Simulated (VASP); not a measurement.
These are r2SCAN meta-GGA, VASP's PBE PAW potentials (set 64) (plane waves; VASP 6.6.1) values and carry that method's errors.

VASP ran on this input.

### KPOINTS
```
K-points
0
G
7 7 1
0 0 0
```

**INCAR**
```
SYSTEM = HfO2(111) slab
PREC = Normal; ENCUT = 450; LREAL = .FALSE.
LASPH = .TRUE.
EDIFF = 1E-6; NELM = 100; NELMIN = 4
ALGO = Normal; LMAXMIX = 6; LMIXTAU = .TRUE.
ISMEAR = 0; SIGMA = 0.05
METAGGA = R2SCAN
LWAVE = .FALSE.; LCHARG = .FALSE.; LORBIT = 11
LVHAR = .TRUE.
DIPOL = 0.5 0.5 0.5
LDIPOL = .TRUE.; IDIPOL = 3
```

File POSCAR:
```
HfO2(111) slab
1.0
  3.5596648409   0.0000000000   0.0000000000
 -1.7798324204   3.0827605924   0.0000000000
  0.0000000000   0.0000000000  26.4903656764
O Hf
8 4
Cartesian
 -0.0000017798   2.0551747559   8.1371358139
 -1.7798324204   3.0827605924  11.0439782972
  1.7798342003   1.0275858365   9.6483143270
  1.7798342003   1.0275858365  13.9857176597
 -0.0000017798   2.0551747559  12.5046480167
 -0.0000017798   2.0551747559  16.8420513494
  0.0000000000   0.0000000000  15.4463873792
  1.7798342003   1.0275858365  18.3532298625
 -1.7798324204   3.0827605924   8.9214599595
  1.7798342003   1.0275858365  11.7788893279
 -0.0000017798   2.0551747559  14.7114763485
  0.0000000000   0.0000000000  17.5689057169
```

POTCAR, in this order: O Hf_pv (PBE.64 set). Program: vasp_std. Read from the step before: WAVECAR.

The resulting files:

### OUTCAR
```
 ion  position               nearest neighbor table
   1  0.333  0.667  0.307-   9 2.20   9 2.20   9 2.20
   2  0.000  0.000  0.417-   9 2.12  10 2.18  10 2.18  10 2.18
   3  0.667  0.333  0.364-  10 2.13   9 2.18   9 2.18   9 2.18
   4  0.667  0.333  0.528-  11 2.18  11 2.18  11 2.18  10 2.21
   5  0.333  0.667  0.472-  10 2.18  10 2.18  10 2.18  11 2.21
   6  0.333  0.667  0.636-  11 2.13  12 2.18  12 2.18  12 2.18
   7  0.000  0.000  0.583-  12 2.12  11 2.18  11 2.18  11 2.18
   8  0.667  0.333  0.693-  12 2.20  12 2.20  12 2.20
   9  0.000  0.000  0.337-   2 2.12   3 2.18   3 2.18   3 2.18   1 2.20   1 2.20   1 2.20  10 3.52
                            10 3.52  10 3.52
  10  0.667  0.333  0.445-   3 2.13   5 2.18   5 2.18   5 2.18   2 2.18   2 2.18   2 2.18   4 2.21
                             9 3.52   9 3.52   9 3.52  11 3.58  11 3.58  11 3.58
  11  0.333  0.667  0.555-   6 2.13   4 2.18   4 2.18   4 2.18   7 2.18   7 2.18   7 2.18   5 2.21
                            12 3.52  12 3.52  12 3.52  10 3.58  10 3.58  10 3.58
  12  0.000  0.000  0.663-   7 2.12   6 2.18   6 2.18   6 2.18   8 2.20   8 2.20   8 2.20  11 3.52
                            11 3.52  11 3.52
  LATTYP: Found a hexagonal cell.
 ALAT       =     3.5596648409
 C/A-ratio  =     7.4418145697
 Subroutine PRICEL returns:
 Original cell was already a primitive cell.
 Subroutine GETGRP returns: Found 12 space group operations
The static configuration has the point symmetry D_3d.
The dynamic configuration has the point symmetry D_3d.
...
```

OSZICAR:
```
       N       E                     dE             d eps       ncg     rms          rms(c)
DAV:   1    -0.272767334201E+03   -0.27277E+03   -0.12261E-05   704   0.231E-02    0.455E-03
DAV:   2    -0.272767317981E+03    0.16220E-04   -0.85444E-07   664   0.641E-03    0.427E-03
DAV:   3    -0.272767310353E+03    0.76281E-05   -0.31099E-07   536   0.396E-03    0.416E-03
DAV:   4    -0.272767312887E+03   -0.25342E-05   -0.33211E-07   512   0.415E-03    0.412E-03
DAV:   5    -0.272767312515E+03    0.37190E-06   -0.26251E-07   500   0.372E-03
   1 F= -.27276731E+03 E0= -.27276731E+03  d E =-.375664E-19
```

**OUTCAR**
```
------------------------ aborting loop because EDIFF is reached ----------------------------------------
  FORCE on cell =-STRESS in cart. coord.  units (eV):
  Direction    XX          YY          ZZ          XY          YZ          ZX
  --------------------------------------------------------------------------------------
  Total       -9.3597011     -9.3597036     -1.2524551     -0.0000000      0.0000000      0.0000000
  in kB      -51.5864568    -51.5864705     -6.9029686     -0.0000000      0.0000000      0.0000000
  external PRESSURE =     -36.6919653 kB  Pullay stress =       0.0000000 kB
  volume of cell :      290.69
      direct lattice vectors                 reciprocal lattice vectors
     3.559664841  0.000000000  0.000000000     0.280925324  0.162192290  0.000000000
    -1.779832420  3.082760592  0.000000000     0.000000000  0.324384580  0.000000000
     0.000000000  0.000000000 26.490365676     0.000000000  0.000000000  0.037749573
 POSITION                                       TOTAL-FORCE (eV/Angst)
 -----------------------------------------------------------------------------------
     -0.00000      2.05517      8.13714        -0.000000      0.000000      0.011755
      0.00000      0.00000     11.04398        -0.000000     -0.000000      0.010237
      1.77983      1.02759      9.64831        -0.000000      0.000000      0.008026
      1.77983      1.02759     13.98572         0.000000      0.000000     -0.018621
     -0.00000      2.05517     12.50465         0.000000      0.000000      0.018621
     -0.00000      2.05517     16.84205         0.000000      0.000000     -0.008026
      0.00000      0.00000     15.44639         0.000000      0.000000     -0.010237
      1.77983      1.02759     18.35323         0.000000      0.000000     -0.011755
      0.00000      0.00000      8.92146        -0.000000      0.000000      0.013971
      1.77983      1.02759     11.77889        -0.000000      0.000000      0.020311
     -0.00000      2.05517     14.71148         0.000000     -0.000000     -0.020311
      0.00000      0.00000     17.56891        -0.000000      0.000000     -0.013971
 -----------------------------------------------------------------------------------
    total drift:                                0.000000      0.000000      0.000000
  FREE ENERGIE OF THE ION-ELECTRON SYSTEM (eV)
  ---------------------------------------------------
  free  energy   TOTEN  =      -272.7673125152 eV

  energy  without entropy=     -272.7673125152  energy(sigma->0) =     -272.76731252

 total charge

# of ion       s       p       d       tot
------------------------------------------
    1        1.569   3.493   0.000   5.062
    2        1.579   3.601   0.000   5.179
    3        1.579   3.603   0.000   5.181
    4        1.577   3.592   0.000   5.169
    5        1.577   3.592   0.000   5.169
    6        1.579   3.603   0.000   5.181
    7        1.579   3.601   0.000   5.179
    8        1.569   3.493   0.000   5.062
    9        0.295   6.532   1.313   8.140
   10        0.303   6.599   1.359   8.261
   11        0.303   6.599   1.359   8.261
   12        0.295   6.532   1.313   8.140
--------------------------------------------------
tot         13.803  54.839   5.345  73.988
```
(Selected blocks of OUTCAR.)

At this cut-off the stress carries a Pulay error, which pulls relaxed volumes low.

The cell is a thin slab with vacuum, built from HfO2 (fluorite, the high-temperature cubic form, which is unstable at 0 K; the monoclinic form is the stable one): (111) face.
